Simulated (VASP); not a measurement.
# GaBPN (an interface model) in VASP: notebook, part 2 of 2

VASP 6.6.1. Earlier steps stand in the parts before.

## Step 3: Electrostatic potential, PBE

This run uses another cell than the first one, of 11.59 Å³/atom, 1.007 times its volume.

INCAR reads:

```
  PREC = Accurate
  ENCUT = 520
  EDIFF = 1E-7
  ISMEAR = 0
  SIGMA = 0.05
  LREAL = F
  LASPH = T
  NELM = 80
  ALGO = Fast
  ISIF = 2
  LWAVE = F
  LCHARG = T
  GGA = PE
  LVHAR = T
  KPAR = 8
```

KPOINTS reads:

```
Automatic mesh
0
Gamma
  7 5 1
```

POSCAR reads:

```
GaBPN                                   
1.0
    3.1869311255      0.0000000000      0.0000000000
    0.0000000000      4.5070012200      0.0000000000
    0.0000000000      0.0000000000     25.8233708062
  B               P               Ga              N             
     8     8     8     8
Direct
     0.0000000000000000    0.0471931903115085    0.9969208542212021
     0.5000000000000000    0.5462635967808243    0.0662968549792881
     0.0000000000000000    0.0452800056906927    0.1258646208363244
     0.5000000000000000    0.5455345496579626    0.1898408063840977
     0.0000000000000000    0.0455160334021193    0.2507470504545399
     0.5000000000000000    0.5452339581191693    0.3147199570592863
     0.0000000000000000    0.0462116413308125    0.3742796510126898
     0.5000000000000000    0.5471996887833951    0.4436426962703184
     0.0000000000000000    0.2959065673077187    0.0628030807340428
     0.5000000000000000    0.7971437161000784    0.0053477675288825
     0.0000000000000000    0.2947673019765500    0.1884967039487068
     0.5000000000000000    0.7948556590966622    0.1278266369029406
     0.0000000000000000    0.2948198770655840    0.3127568893966988
     0.5000000000000000    0.7947700918696269    0.2520956367219345
     0.0000000000000000    0.2971316790177410    0.4352234069519489
     0.5000000000000000    0.7959078446079604    0.3777776198690782
     0.0000000000000000    0.9606975333081428    0.5023465691653791
     0.5000000000000000    0.4538807956670204    0.5624375688485658
     0.0000000000000000    0.9538272568175170    0.6271107171306050
     0.5000000000000000    0.4541065362519823    0.6884826041484229
     0.0000000000000000    0.9541103231863314    0.7520443217701559
     0.5000000000000000    0.4537983580510891    0.8134219124386043
     0.0000000000000000    0.9538460126279796    0.8781053335789648
     0.5000000000000000    0.4606845526451011    0.9382052512893646
     0.0000000000000000    0.2026300219867110    0.5651871654274361
     0.5000000000000000    0.7043169343864353    0.4982818835826520
     0.0000000000000000    0.2021055049392758    0.6895063361903322
     0.5000000000000000    0.7016685872800613    0.6254924254611212
     0.0000000000000000    0.2016264771526064    0.8150395467709957
     0.5000000000000000    0.7020947796663424    0.7510196858374356
     0.0000000000000000    0.2042924032458196    0.9422781438460481
     0.5000000000000000    0.7025785216691794    0.8753564662419439
```

Potentials or basis: VASP PAW PBE potentials, release 64 (B, P, Ga_d, N).

Started as:

```sh
$ cat potpaw_PBE.64/B/POTCAR potpaw_PBE.64/P/POTCAR potpaw_PBE.64/Ga_d/POTCAR potpaw_PBE.64/N/POTCAR > POTCAR
$ mpirun -np 8 vasp_std > vasp.out
```

OUTCAR:

```text
PREC = Accurate
   ENCUT = 520
   EDIFF = 1E-7
   ISMEAR = 0
   LREAL = F
   LASPH = T
   NELM = 80
   ISIF = 2
   GGA = PE

 ion  position               nearest neighbor table
   1  0.000  0.047  0.997-  31 1.58  10 1.96  10 1.96   9 2.04
   2  0.500  0.546  0.066-  10 1.94  12 1.94   9 1.95   9 1.95
   3  0.000  0.045  0.126-  12 1.95  12 1.95  11 1.97   9 1.98
   4  0.500  0.546  0.190-  11 1.95  11 1.95  12 1.96  14 1.96
   5  0.000  0.046  0.251-  14 1.95  14 1.95  13 1.96  11 1.96
   6  0.500  0.545  0.315-  13 1.95  13 1.95  14 1.97  16 1.98
[... 24 lines left out ...]
  31  0.000  0.204  0.942-   1 1.58  24 1.97  24 1.97  23 2.01
  32  0.500  0.703  0.875-  22 1.95  24 1.96  23 1.96  23 1.96

  LATTYP: Found a simple orthorhombic cell.
 ALAT       =     3.1869311255
 B/A-ratio  =     1.4142135624
 C/A-ratio  =     8.1028957920

  Lattice vectors:

 A1 = (   3.1869311255,   0.0000000000,   0.0000000000)
 A2 = (   0.0000000000,   4.5070012200,   0.0000000000)
 A3 = (   0.0000000000,   0.0000000000,  25.8233708062)

Analysis of symmetry for initial positions (statically):
=====================================================================
 Subroutine PRICEL returns:
 Original cell was already a primitive cell.

 Routine SETGRP: Setting up the symmetry group for a
 simple orthorhombic supercell.

 Subroutine GETGRP returns: Found  2 space group operations
 (whereof  2 operations were pure point group operations)
 out of a pool of  8 trial point group operations.

The static configuration has the point symmetry C_1h.

Analysis of symmetry for dynamics (positions and initial velocities):
=====================================================================
 Subroutine PRICEL returns:
 Original cell was already a primitive cell.

 Routine SETGRP: Setting up the symmetry group for a
 simple orthorhombic supercell.
[... 175 lines left out ...]
  Thomas-Fermi vector in A             =   2.477553
   LORBIT       =      0    0 simple, 1 ext, 2 COOP (PROOUT), +10 PAW based schemes
   GGA     = PE    functional components
   LHFCALC =     F    Hartree Fock is set to
   AEXX    =    0.0000 exact exchange contribution
   IVDW    =     0    specifies the selected vdW correction
   LEPSILON=     F    determine dielectric tensor
   LRPA    =     F    only Hartree local field effects (RPA)
 non-spin polarized calculation
 RMM-DIIS sequential band-by-band and
 Gauss-broadening in eV      SIGMA  =   0.05
  energy-cutoff  :      520.00
  volume of cell :      370.91
 maximum number of plane-waves:     10052
 NGX is ok and might be reduce to    24
   NGX = 11   NGY = 17   NGZ = 97

 number of electron     207.9999979 magnetization

 Free energy of the ion-electron system (eV)
  ---------------------------------------------------
  ext. energy  EPLUGINS =         0.00000000
  ---------------------------------------------------
  free energy    TOTEN  =      -199.92282380 eV

  energy without entropy =     -199.92282380  energy(sigma->0) =     -199.92282380

 E-fermi :   7.4062     XC(G=0): -11.2753

 val. band max:        7.1637604577   @ k =   0.0000   0.0000   0.0000
 cond. band min:       7.8515888987   @ k =   0.0000   0.0000   0.0000
 fundamental gap:      0.6878284410
 Fermi energy:         7.4061735346

 k-point     1 :       0.0000    0.0000    0.0000
  band No.  band energies     occupation
      1     -10.2300      2.00000
      2     -10.1045      2.00000
      3      -9.8813      2.00000
      4      -9.6255      2.00000
      5      -9.4505      2.00000
      6      -9.3465      2.00000
[... 1417 lines left out ...]
    115      11.3518      0.00000
    116      11.3996      0.00000
 [bands above 116 left out]

------------------------ aborting loop because EDIFF is reached ----------------------------------------

  FORCE on cell =-STRESS in cart. coord.  units (eV):
  Direction    XX          YY          ZZ          XY          YZ          ZX
  --------------------------------------------------------------------------------------
  -------------------------------------------------------------------------------------
  Total       11.0725721     10.1846846      0.2689541      0.0000000     -0.0014773      0.0000000
  in kB       47.8283957     43.9931319      1.1617575      0.0000000     -0.0063812      0.0000000
  external PRESSURE =      30.9944284 kB  Pullay stress =       0.0000000 kB

 VOLUME and BASIS-vectors are now :
 -----------------------------------------------------------------------------
  energy-cutoff  :      520.00
  volume of cell :      370.91
      direct lattice vectors                 reciprocal lattice vectors
     3.186931126  0.000000000  0.000000000     0.313781491  0.000000000  0.000000000
     0.000000000  4.507001220  0.000000000     0.000000000  0.221877020  0.000000000
     0.000000000  0.000000000 25.823370806     0.000000000  0.000000000  0.038724611

 POSITION                                       TOTAL-FORCE (eV/Angst)
 -----------------------------------------------------------------------------------
      0.00000      0.21270     25.74386         0.000000     -0.006501     -0.007940
      1.59347      2.46201      1.71201         0.000000     -0.010603     -0.002328
      0.00000      0.20408      3.25025         0.000000     -0.005408     -0.013056
      1.59347      2.45872      4.90233         0.000000      0.004637     -0.005242
      0.00000      0.20514      6.47513         0.000000      0.004984      0.005248
      1.59347      2.45737      8.12713         0.000000     -0.003894      0.013719
[... 24 lines left out ...]
      0.00000      0.92075     24.33280         0.000000      0.007193     -0.006151
      1.59347      3.16652     22.60465         0.000000     -0.003030     -0.003545
 -----------------------------------------------------------------------------------
    total drift:                                0.000000      0.001543     -0.000214

  FREE ENERGIE OF THE ION-ELECTRON SYSTEM (eV)
  ---------------------------------------------------
  free  energy   TOTEN  =      -199.9228238044 eV

  energy  without entropy=     -199.9228238044  energy(sigma->0) =     -199.92282380
```

Run time: 4.2 min. Hardware: 8 MPI ranks of Intel Xeon Platinum 8488C (Sapphire Rapids), shared host; peak memory 0.69 GiB.

What came out:

- Free energy: -199.9228 eV
- Pressure: 3.1 GPa
- Largest force: 0.018 eV/Å
- Band gap on the k mesh: 0.69 eV, direct

Forces in eV/Å, atoms in the order of the input:
```
B    0.000 -0.007 -0.008
B    0.000 -0.011 -0.002
B    0.000 -0.005 -0.013
B    0.000  0.005 -0.005
B    0.000  0.005  0.005
B    0.000 -0.004  0.014
B    0.000 -0.008  0.003
B    0.000 -0.007  0.009
P    0.000  0.003 -0.009
P    0.000  0.004 -0.008
P    0.000  0.015 -0.001
P    0.000  0.008 -0.012
P    0.000  0.009  0.012
P    0.000  0.013 -0.002
P    0.000  0.006  0.004
P    0.000  0.000  0.006
Ga   0.000 -0.017  0.004
Ga   0.000  0.001  0.003
Ga   0.000 -0.004 -0.011
Ga   0.000 -0.004 -0.016
Ga   0.000 -0.005  0.016
Ga   0.000 -0.002  0.011
Ga   0.000  0.003 -0.002
Ga   0.000 -0.016 -0.001
N    0.000 -0.003  0.003
N    0.000  0.008  0.004
N    0.000  0.003  0.000
N    0.000  0.001  0.000
N    0.000  0.002  0.002
N    0.000  0.003  0.003
N    0.000  0.007 -0.006
N    0.000 -0.003 -0.004
```

Stress tensor (GPa, compression positive):
```
4.78 0.00 0.00
0.00 4.40 0.00
0.00 0.00 0.12
```

Expect the measured gap to be larger: semilocal functionals such as PBE lack the derivative discontinuity.
